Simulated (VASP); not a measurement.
These are PBE GGA, VASP's PBE PAW potentials (set 64) (plane waves; VASP 6.6.1) values and carry that method's errors.

The input files of a VASP run:

### KPOINTS
```
kpoints
0
Gamma
 17 17 17
```

**POSCAR**
```
Li
1
   -1.5091411366     1.5091411366     1.5091411366
    1.5091411366    -1.5091411366     1.5091411366
    1.5091411366     1.5091411366    -1.5091411366
Li
1
Direct
  1.0000000000   1.0000000000   1.0000000000
```

INCAR:
```
# general
SYSTEM  = Li
PREC    = Accurate
ENCUT   = 620
LREAL   = F
LASPH   = T

# electronic loop
EDIFF   = 1E-6
NELM    = 100
ALGO    = Normal

# smearing
ISMEAR  = 1
SIGMA   = 0.1

# functional
GGA     = PE

# ions
IBRION  = 2
NSW     = 40
ISIF    = 3
EDIFFG  = -0.02
PSTRESS = 100

# output
LWAVE   = F
LCHARG  = F
```

POTCAR, in this order: Li_sv (PBE.64 set). Program: vasp_std.

Predict the energy per atom (σ→0) and band gap (on the k-mesh).

The energy per atom (σ→0) is -1.744 eV/atom and the band gap (on the k-mesh) comes out as none (metal, semimetal or under 0.01 eV). The pressure comes out as 10.06 GPa, close to the 10 GPa that PSTRESS sets.

**OSZICAR**
```
...
DAV:   4    -0.174058351963E+01   -0.24870E-02   -0.24867E-02  2185   0.114E+00
DAV:   5    -0.174061158805E+01   -0.28068E-04   -0.28067E-04  2020   0.828E-02    0.420E-01
DAV:   6    -0.174226785756E+01   -0.16563E-02   -0.85221E-04  2300   0.171E-01    0.279E-01
DAV:   7    -0.174377813032E+01   -0.15103E-02   -0.22231E-03  1930   0.328E-01    0.291E-02
DAV:   8    -0.174375950582E+01    0.18624E-04   -0.38003E-05  1955   0.765E-02    0.570E-03
DAV:   9    -0.174375705263E+01    0.24532E-05   -0.37409E-06  2295   0.209E-02    0.160E-03
DAV:  10    -0.174375631128E+01    0.74135E-06   -0.89814E-08   955   0.371E-03
   1 F= -.88565418E+00 E0= -.88566231E+00  d E =-.885654E+00
```

The compound is Li in the bcc structure. It was relaxed first under an external pressure of 10 GPa. With PSTRESS set, F and E0 in the last line of OSZICAR include the PV term (0.858 eV), so they are enthalpies; the energy of -1.744 eV/atom leaves it out.
